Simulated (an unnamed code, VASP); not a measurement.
# Cross-check of Te2Mo between VASP and the unnamed code

One calculation is typed for both programs; each brings its own data sets. How far apart do they land? The cell is taken from a series of runs on this material, whose earlier steps may have relaxed, scaled, displaced or heated it; both programs get it as it stands.

Program: the unnamed code. Level of theory: plane waves, with VASP 6.6.1 beside it; PBEsol. Results are calculated unless marked as measured.

## Step 1: Starting point

The cell holds 3 atoms: 1 Mo and 2 Te. Its edges and angles: a = 3.430 Å, b = 3.559 Å, c = 30.424 Å, α = 90.0°, β = 90.0°, γ = 118.8°. Vacuum lies along c.

## Step 2: VASP: zone-centre phonons, PBEsol

Second derivatives magnify differences that forces hide, and they need a tight electronic threshold.

Lines of VASP's logs that name or quote its potential files are left out.

Input file INCAR:

```
SYSTEM = Te2Mo
PREC = Accurate
ENCUT = 500
EDIFF = 1E-08
NELM = 120
ISMEAR = 1
SIGMA = 0.2
LREAL = .FALSE.
ALGO = Normal
GGA = PS
NBANDS = 19
LASPH = .TRUE.
LORBIT = 11
LWAVE = .FALSE.
LCHARG = .FALSE.
ISIF = 2
IBRION = 8
GGA_COMPAT = .FALSE.
NELMDL = -8
KPAR = 2
```

Input file POSCAR:

```
Te2Mo
1.0
    3.4296028271      0.0000000000      0.0000000000
   -1.7148014135      3.1186293317      0.0000000000
    0.0000000000      0.0000000000     30.4240000000
Mo Te
1 2
Direct
    0.0000000000      0.0000000000      0.3286878780
    0.3285070956      0.6570141911      0.3886467143
    0.6714929044      0.3429858089      0.2687290417
```

Input file KPOINTS:

```
Automatic mesh
0
Gamma
15 15 1
0 0 0
```

The projector-augmented-wave data sets are Mo_sv and Te (PBE family, release 64).

Started as:

```sh
mpirun -np 2 vasp_std
```

Numbers of over 12 decimals in the logs are rounded to 6 here.

The log of the run:

```text
[banner, memory and clock lines left out]
running    2 mpi-ranks, on    1 nodes
 distrk:  each k-point on    1 cores,    2 groups
 distr:  one band on    1 cores,    1 groups

 POSCAR found type information on POSCAR MoTe
 POSCAR found :  2 types and       3 ions
|                                                                             |
|               ----> ADVICE to this user running VASP <----                  |
|                                                                             |
|     You enforced a specific xc type in the INCAR file but a different       |
|     [... a line on the potential file left out ...]
|     I HOPE YOU KNOW WHAT YOU ARE DOING!                                     |
|                                                                             |

 LDA part: xc-table for (Slater+PW92), standard interpolation
 POSCAR, INCAR and KPOINTS ok, starting setup
 FFT: planning ... GRIDC
 FFT: planning ... GRID_SOFT
 FFT: planning ... GRID
 WAVECAR not read
 entering main loop
       N       E                     dE             d eps       ncg     rms          rms(c)
DAV:   1     0.130402878671E+03    0.13040E+03   -0.11937E+04  3456   0.964E+02
DAV:   2    -0.928058073667E+01   -0.13968E+03   -0.13751E+03  3465   0.193E+02
DAV:   3    -0.195817000447E+02   -0.10301E+02   -0.10221E+02  3372   0.464E+01
DAV:   4    -0.197998946234E+02   -0.21819E+00   -0.21732E+00  3629   0.696E+00
DAV:   5    -0.198023936467E+02   -0.24990E-02   -0.24982E-02  3329   0.819E-01
DAV:   6    -0.198024564960E+02   -0.62849E-04   -0.62847E-04  3643   0.107E-01
DAV:   7    -0.198024572992E+02   -0.80320E-06   -0.80255E-06  3328   0.123E-02
DAV:   8    -0.198024573224E+02   -0.23174E-07   -0.23023E-07  3676   0.159E-03    0.156E+01
DAV:   9    -0.193630999634E+02    0.43936E+00   -0.52452E+00  2480   0.127E+01    0.620E+00
DAV:  10    -0.194011095268E+02   -0.38010E-01   -0.63241E+00  2602   0.113E+01    0.482E+00
DAV:  11    -0.190454375835E+02    0.35567E+00   -0.18737E+00  2518   0.660E+00    0.142E+00
DAV:  12    -0.190495048439E+02   -0.40673E-02   -0.12217E-01  2981   0.185E+00    0.863E-01
DAV:  13    -0.190422695991E+02    0.72352E-02   -0.40498E-02  2670   0.114E+00    0.192E-01
DAV:  14    -0.190422531816E+02    0.16417E-04   -0.12042E-03  3155   0.205E-01    0.106E-01
[...]
DAV:  24    -0.190429132845E+02   -0.50609E-05   -0.15245E-07  2691   0.983E-04    0.121E-03
DAV:  25    -0.190429155199E+02   -0.22354E-05   -0.21716E-08  2400   0.420E-04    0.416E-04
DAV:  26    -0.190429168962E+02   -0.13764E-05   -0.13779E-08  2354   0.441E-04    0.499E-04
DAV:  27    -0.190429175211E+02   -0.62484E-06   -0.39809E-09  2365   0.281E-04    0.315E-04
DAV:  28    -0.190429177150E+02   -0.19395E-06    0.94795E-10  2149   0.160E-04    0.101E-04
DAV:  29    -0.190429177693E+02   -0.54211E-07    0.21823E-09  1948   0.113E-04    0.716E-05
DAV:  30    -0.190429177831E+02   -0.13806E-07    0.26912E-09  1738   0.303E-05    0.258E-05
DAV:  31    -0.190429177901E+02   -0.70236E-08    0.27121E-09  1688   0.187E-05
   1 F= -.19042918E+02 E0= -.19043974E+02  d E =0.316747E-02
 Linear response reoptimize wavefunctions to high precision
DAV:   1    -0.190429177919E+02   -0.17758E-08    0.27421E-09  1829   0.115E-05
DAV:   2    -0.190429177919E+02   -0.54570E-11    0.27455E-09  1535   0.383E-06
DAV:   3    -0.190429177919E+02   -0.90949E-11    0.27519E-09  1468   0.188E-06
 Linear response DOF=           6
 Linear response progress:
  Degree of freedom:   1/  6
       N       E                     dE             d eps       ncg     rms          rms(c)
RMM:   1    -0.777875538506E+00   -0.77788E+00    0.42284E+00  2624   0.212E+01
RMM:   2    -0.577085619950E+00    0.20079E+00   -0.30880E-01  3682   0.378E+00    0.114E-01
RMM:   3    -0.577821460891E+00   -0.73584E-03   -0.60990E-03  4739   0.514E-01    0.580E-02
RMM:   4    -0.577180729316E+00    0.64073E-03   -0.49120E-04  5295   0.136E-01    0.236E-02
RMM:   5    -0.577002061302E+00    0.17867E-03   -0.78667E-05  5424   0.455E-02    0.461E-03
RMM:   6    -0.577044844081E+00   -0.42783E-04   -0.13687E-05  5227   0.157E-02    0.233E-03
RMM:   7    -0.577056096756E+00   -0.11253E-04   -0.39491E-06  5276   0.683E-03    0.125E-03
RMM:   8    -0.577075609294E+00   -0.19513E-04   -0.75742E-07  4874   0.376E-03    0.522E-04
RMM:   9    -0.577075231184E+00    0.37811E-06   -0.28271E-07  5311   0.171E-03    0.803E-05
RMM:  10    -0.577075191247E+00    0.39937E-07   -0.11160E-07  5823   0.857E-04    0.908E-05
RMM:  11    -0.577075846541E+00   -0.65529E-06   -0.15648E-07  5372   0.475E-04    0.515E-05
RMM:  12    -0.577076610132E+00   -0.76359E-06   -0.94062E-08  5290   0.312E-04    0.136E-05
RMM:  13    -0.577076744605E+00   -0.13447E-06    0.46946E-08  6029   0.162E-04    0.106E-05
RMM:  14    -0.577077022619E+00   -0.27801E-06   -0.12023E-08  5302   0.105E-04    0.163E-06
RMM:  15    -0.577077067632E+00   -0.45014E-07   -0.27939E-09  5926   0.596E-05    0.148E-06
RMM:  16    -0.577077083179E+00   -0.15547E-07   -0.18121E-08  5647   0.353E-05    0.143E-06
RMM:  17    -0.577077109856E+00   -0.26677E-07   -0.95284E-09  5275   0.233E-05    0.123E-06
RMM:  18    -0.577077125096E+00   -0.15240E-07   -0.33475E-09  4824   0.152E-05    0.127E-06
 first order change of Fermi-energy   0.57671E-03
[...]
Degree of freedom:   3/  6
       N       E                     dE             d eps       ncg     rms          rms(c)
RMM:   1    -0.914266191419E+00   -0.91427E+00    0.47930E+00  2515   0.220E+01
RMM:   2    -0.718385187110E+00    0.19588E+00   -0.31840E-01  3697   0.385E+00    0.142E-01
RMM:   3    -0.718511681367E+00   -0.12649E-03   -0.56017E-03  4744   0.538E-01    0.779E-02
RMM:   4    -0.717771046894E+00    0.74063E-03   -0.46389E-04  5448   0.145E-01    0.469E-02
RMM:   5    -0.717431349398E+00    0.33970E-03   -0.81408E-05  5251   0.515E-02    0.149E-02
RMM:   6    -0.717438382427E+00   -0.70330E-05   -0.21587E-05  5403   0.190E-02    0.520E-03
RMM:   7    -0.717459265789E+00   -0.20883E-04   -0.67982E-06  4842   0.935E-03    0.453E-03
RMM:   8    -0.717465952096E+00   -0.66863E-05   -0.65046E-07  5254   0.413E-03    0.315E-03
RMM:   9    -0.717467295540E+00   -0.13434E-05    0.56905E-07  5491   0.195E-03    0.195E-03
RMM:  10    -0.717466340102E+00    0.95544E-06   -0.36725E-07  4824   0.170E-03    0.300E-04
RMM:  11    -0.717467852157E+00   -0.15121E-05   -0.74243E-08  5151   0.750E-04    0.929E-05
RMM:  12    -0.717468411683E+00   -0.55953E-06    0.12432E-08  5246   0.416E-04    0.640E-05
RMM:  13    -0.717468992599E+00   -0.58092E-06    0.13147E-07  4921   0.327E-04    0.562E-05
RMM:  14    -0.717468862403E+00    0.13020E-06    0.67918E-08  4970   0.204E-04    0.238E-05
RMM:  15    -0.717468879780E+00   -0.17377E-07   -0.27053E-08  4934   0.205E-04    0.106E-05
RMM:  16    -0.717468847484E+00    0.32297E-07   -0.46280E-08  5163   0.728E-05    0.136E-05
RMM:  17    -0.717468846363E+00    0.11207E-08   -0.15591E-08  5036   0.426E-05    0.796E-06
 first order change of Fermi-energy   0.86269E-03
 force on displaced ion       1 direction 3 :   0.000   0.569 -16.310
 Linear response progress:
  Degree of freedom:   4/  6
       N       E                     dE             d eps       ncg     rms          rms(c)
RMM:   1    -0.396257906628E-01   -0.39626E-01   -0.11987E-02 10593   0.917E-01
RMM:   2    -0.362541933833E-01    0.33716E-02   -0.40511E-03  7343   0.300E-01    0.691E-02
RMM:   3    -0.363129254239E-01   -0.58732E-04   -0.27811E-04  7308   0.742E-02    0.396E-02
RMM:   4    -0.363183875655E-01   -0.54621E-05   -0.22666E-05  7607   0.233E-02    0.246E-02
RMM:   5    -0.363275171702E-01   -0.91296E-05   -0.65536E-06  7161   0.156E-02    0.262E-03
RMM:   6    -0.363213258284E-01    0.61913E-05   -0.51776E-07  7883   0.407E-03    0.823E-04
RMM:   7    -0.363181728083E-01    0.31530E-05   -0.66211E-09  7772   0.103E-03    0.570E-04
RMM:   8    -0.363177489885E-01    0.42382E-06   -0.40113E-08  7347   0.417E-04    0.417E-04
RMM:   9    -0.363174681299E-01    0.28086E-06    0.15547E-08  7233   0.232E-04    0.842E-05
RMM:  10    -0.363174523562E-01    0.15774E-07   -0.43736E-09  8323   0.719E-05    0.431E-05
RMM:  11    -0.363174508153E-01    0.15409E-08   -0.24013E-09  7609   0.192E-05    0.115E-05
 first order change of Fermi-energy  -0.26930E-03
 force on displaced ion       2 direction 1 :  -5.058   0.002   0.000
 Linear response progress:
  Degree of freedom:   5/  6
       N       E                     dE             d eps       ncg     rms          rms(c)
RMM:   1    -0.412453713973E-01   -0.41245E-01   -0.88353E-03  6044   0.936E-01
RMM:   2    -0.377975860711E-01    0.34478E-02   -0.42135E-03  4154   0.304E-01    0.713E-02
RMM:   3    -0.378601005816E-01   -0.62515E-04   -0.28746E-04  4081   0.786E-02    0.421E-02
RMM:   4    -0.378689581827E-01   -0.88576E-05   -0.22561E-05  4164   0.276E-02    0.259E-02
RMM:   5    -0.378845013331E-01   -0.15543E-04   -0.20720E-05  3834   0.243E-02    0.160E-02
RMM:   6    -0.378814373738E-01    0.30640E-05   -0.41337E-06  3816   0.155E-02    0.214E-03
RMM:   7    -0.378758109663E-01    0.56264E-05   -0.31378E-07  4421   0.434E-03    0.891E-04
RMM:   8    -0.378736189847E-01    0.21920E-05   -0.34837E-08  4300   0.880E-04    0.620E-04
RMM:   9    -0.378733868340E-01    0.23215E-06   -0.67118E-09  4300   0.305E-04    0.230E-04
RMM:  10    -0.378731027002E-01    0.28413E-06   -0.72336E-09  4449   0.128E-04    0.250E-05
RMM:  11    -0.378730911059E-01    0.11594E-07   -0.15547E-09  4489   0.347E-05    0.183E-05
RMM:  12    -0.378730891338E-01    0.19721E-08   -0.46259E-09  4206   0.151E-05    0.689E-06
 first order change of Fermi-energy   0.75058E-01
 force on displaced ion       2 direction 2 :  -0.000  -4.634   0.282
 Linear response progress:
  Degree of freedom:   6/  6
       N       E                     dE             d eps       ncg     rms          rms(c)
RMM:   1    -0.911619530821E-01   -0.91162E-01    0.19485E-02  6000   0.110E+00
RMM:   2    -0.864840302937E-01    0.46779E-02   -0.62800E-03  4189   0.364E-01    0.184E-01
RMM:   3    -0.864385979528E-01    0.45432E-04   -0.10555E-03  3816   0.175E-01    0.171E-01
RMM:   4    -0.863714748680E-01    0.67123E-04   -0.20902E-04  3801   0.834E-02    0.108E-01
RMM:   5    -0.864166617434E-01   -0.45187E-04   -0.10231E-04  3799   0.584E-02    0.922E-02
RMM:   6    -0.864002915914E-01    0.16370E-04   -0.87841E-05  3805   0.565E-02    0.898E-03
RMM:   7    -0.864017490508E-01   -0.14575E-05   -0.79604E-06  4351   0.150E-02    0.844E-03
RMM:   8    -0.864011488690E-01    0.60018E-06   -0.66046E-07  4206   0.320E-03    0.652E-03
RMM:   9    -0.864022087211E-01   -0.10599E-05   -0.14140E-07  4190   0.111E-03    0.425E-03
RMM:  10    -0.864028024070E-01   -0.59369E-06   -0.11625E-07  3958   0.228E-03    0.228E-03
RMM:  11    -0.864025026991E-01    0.29971E-06   -0.35180E-08  4269   0.586E-04    0.403E-04
RMM:  12    -0.864029796199E-01   -0.47692E-06   -0.30981E-08  4148   0.190E-04    0.932E-04
RMM:  13    -0.864051432189E-01   -0.21636E-05   -0.43474E-08  4285   0.331E-04    0.278E-04
RMM:  14    -0.864058859010E-01   -0.74268E-06   -0.61809E-08  4465   0.145E-04    0.173E-04
RMM:  15    -0.864064657878E-01   -0.57989E-06   -0.42442E-08  4694   0.180E-04    0.313E-04
RMM:  16    -0.864065868546E-01   -0.12107E-06   -0.14432E-07  4280   0.709E-05    0.367E-05
RMM:  17    -0.864066854018E-01   -0.98547E-07   -0.28347E-08  4653   0.805E-05    0.171E-04
RMM:  18    -0.864067078004E-01   -0.22399E-07   -0.29417E-08  4577   0.525E-05    0.392E-05
RMM:  19    -0.864067205778E-01   -0.12777E-07   -0.21839E-08  4367   0.202E-05    0.312E-05
RMM:  20    -0.864067110130E-01    0.95648E-08   -0.19370E-08  4710   0.319E-05    0.108E-05
 first order change of Fermi-energy  -0.20669E+00
 force on displaced ion       2 direction 3 :   0.000   0.282 -10.053
 Linear response finished
```

Hardware: 2 MPI ranks of Intel Xeon Platinum 8488C (Sapphire Rapids), shared host.

Parts of OUTCAR (step 2):

```text
ion  position               nearest neighbor table
   1  0.000  0.000  0.329-   3 2.72   2 2.72   3 2.72   2 2.72   3 2.74   2 2.74
   2  0.329  0.657  0.389-   1 2.72   1 2.72   1 2.74
   3  0.671  0.343  0.269-   1 2.72   1 2.72   1 2.74

  LATTYP: Found a base centered orthorhombic cell.
 ALAT       =     3.4296028271
 B/A-ratio  =     1.8186533479
 C/A-ratio  =     8.8709980525

 Subroutine GETGRP returns: Found  4 space group operations
 (whereof  2 operations were pure point group operations)

The static configuration has the point symmetry C_1h.
 The point group associated with its full space group is C_2h.

 Found     64 irreducible k-points:

   k-points           NKPTS =     64   k-points in BZ     NKDIM =     64   number of bands    NBANDS=     19

   dimension x,y,z NGX =    28 NGY =   28 NGZ =  224
   dimension x,y,z NGXF=    56 NGYF=   56 NGZF=  448

   ENCUT  =  500.0 eV  36.75 Ry    6.06 a.u.   6.25  6.49 55.47*2*pi/ulx,y,z

   NELECT =      26.0000    total number of electrons

 k-points in reciprocal lattice and weights: Automatic mesh
   0.00000000  0.00000000  0.00000000       0.004
   0.06666667 -0.00000000  0.00000000       0.018
   0.13333333  0.00000000  0.00000000       0.018
   0.20000000 -0.00000000  0.00000000       0.018
   0.26666667  0.00000000  0.00000000       0.018
   0.33333333  0.00000000  0.00000000       0.018
   0.40000000 -0.00000000  0.00000000       0.018
   0.46666667  0.00000000  0.00000000       0.018
   0.00000000  0.06666667  0.00000000       0.009
[...]
0.00000000  0.46666667  0.00000000       0.009
   0.06666667  0.46666667  0.00000000       0.009

 average (electrostatic) potential at core
       1 -83.1839       2 -95.9132       3 -95.9132

  Total        0.1395475     -2.5777339      0.0881903     -0.0000000     -0.0006907     -0.0000000
  in kB        0.6870821    -12.6918454      0.4342175     -0.0000000     -0.0034008     -0.0000000
  external PRESSURE =      -3.8568486 kB  Pullay stress =       0.0000000 kB

  energy-cutoff  :      500.00
  volume of cell :      325.40
      direct lattice vectors                 reciprocal lattice vectors
     3.429602827  0.000000000  0.000000000     0.291578953  0.160326845  0.000000000
    -1.714801414  3.118629332  0.000000000     0.000000000  0.320653689  0.000000000
     0.000000000  0.000000000 30.424000000     0.000000000  0.000000000  0.032868788

 POSITION                                       TOTAL-FORCE (eV/Angst)
 -----------------------------------------------------------------------------------
      0.00000      0.00000     10.00000         0.000000      0.000000      0.000000
      0.00000      2.04898     11.82419        -0.000000     -0.000043      0.026494
      1.71480      1.06965      8.17581         0.000000      0.000043     -0.026494
 -----------------------------------------------------------------------------------
    total drift:                               -0.000000     -0.000001      0.000053

 Eigenvectors and eigenvalues of the dynamical matrix
 ----------------------------------------------------

   1 f  =    7.568873 THz    47.556631 2PiTHz  252.470426 cm-1    31.302329 meV
             X         Y         Z           dx          dy          dz
      0.000000  0.000000 10.000000     0.000000    0.051659   -0.850946
      0.000000  2.048984 11.824188    -0.000000   -0.022502    0.368924
      1.714801  1.069646  8.175812    -0.000000   -0.022502    0.368924

   2 f  =    5.329063 THz    33.483487 2PiTHz  177.758393 cm-1    22.039222 meV
             X         Y         Z           dx          dy          dz
      0.000000  0.000000 10.000000     0.852754    0.000000    0.000000
      0.000000  2.048984 11.824188    -0.369331   -0.000000   -0.000000
      1.714801  1.069646  8.175812    -0.369331   -0.000000   -0.000000

   3 f  =    4.924543 THz    30.941814 2PiTHz  164.265059 cm-1    20.366262 meV
             X         Y         Z           dx          dy          dz
      0.000000  0.000000 10.000000    -0.000000    0.851261    0.051759
      0.000000  2.048984 11.824188     0.000000   -0.368560   -0.022386
      1.714801  1.069646  8.175812     0.000000   -0.368560   -0.022386

   4 f  =    4.787018 THz    30.077719 2PiTHz  159.677721 cm-1    19.797505 meV
             X         Y         Z           dx          dy          dz
      0.000000  0.000000 10.000000    -0.000000    0.000000    0.000000
      0.000000  2.048984 11.824188    -0.000000   -0.031699    0.706396
      1.714801  1.069646  8.175812     0.000000    0.031699   -0.706396

   5 f  =    3.410070 THz    21.426105 2PiTHz  113.747707 cm-1    14.102912 meV
             X         Y         Z           dx          dy          dz
      0.000000  0.000000 10.000000    -0.000000    0.000000    0.000000
      0.000000  2.048984 11.824188     0.707107    0.000000    0.000000
      1.714801  1.069646  8.175812    -0.707107   -0.000000   -0.000000

   6 f  =    3.328675 THz    20.914683 2PiTHz  111.032653 cm-1    13.766288 meV
             X         Y         Z           dx          dy          dz
      0.000000  0.000000 10.000000    -0.000000    0.000000    0.000000
      0.000000  2.048984 11.824188     0.000000   -0.706396   -0.031699
      1.714801  1.069646  8.175812    -0.000000    0.706396    0.031699

   7 f/i=    0.000025 THz     0.000155 2PiTHz    0.000820 cm-1     0.000102 meV
             X         Y         Z           dx          dy          dz
      0.000000  0.000000 10.000000    -0.000000   -0.054461    0.519866
      0.000000  2.048984 11.824188    -0.000000   -0.062805    0.599535
      1.714801  1.069646  8.175812    -0.000000   -0.062805    0.599535

   8 f/i=    0.002474 THz     0.015546 2PiTHz    0.082533 cm-1     0.010233 meV
             X         Y         Z           dx          dy          dz
      0.000000  0.000000 10.000000     0.522313    0.000000    0.000000
      0.000000  2.048984 11.824188     0.602988    0.000000    0.000000
      1.714801  1.069646  8.175812     0.602988    0.000000    0.000000

   9 f/i=    0.003184 THz     0.020008 2PiTHz    0.106221 cm-1     0.013170 meV
             X         Y         Z           dx          dy          dz
      0.000000  0.000000 10.000000    -0.000000    0.519346    0.054320
      0.000000  2.048984 11.824188    -0.000000    0.599760    0.062866
      1.714801  1.069646  8.175812    -0.000000    0.599760    0.062866

 ELASTIC MODULI CONTR FROM IONIC RELAXATION (kBar)
 Direction    XX          YY          ZZ          XY          YZ          ZX
 --------------------------------------------------------------------------------
 XX         -97.0452    -62.5488   -172.0837     -0.0000     68.1946      0.0000
 YY         -62.5488   -108.3864   -187.2411     -0.0000    -55.4737     -0.0000
 ZZ        -172.0837   -187.2411   -390.7291     -0.0000      9.4386      0.0000
 XY          -0.0000     -0.0000     -0.0000    -23.7377     -0.0000     61.5951
 YZ          68.1946    -55.4737      9.4386     -0.0000   -193.1473     -0.0000
 ZX           0.0000     -0.0000      0.0000     61.5951     -0.0000   -159.8284
 --------------------------------------------------------------------------------
```

This run has no spin polarisation, so a moment on Mo, if there is one, isn't seen.

(Continued in part 2 of 2.)

[Lines on the potential files, build, host, timing and source positions are cut from VASP's logs without a mark.]

[Logs are printed without paths, hosts, clocks, repeated set-up lines and the standing remarks that a program may print on its own settings, such as how far it seeks lower states.]

[Hosts, paths, dates, database ids (printed as entryN), source tags and the programs' standing remarks are cut or masked in the printed files.]

[VASP runs that did not converge can be left out without a line of their own.]
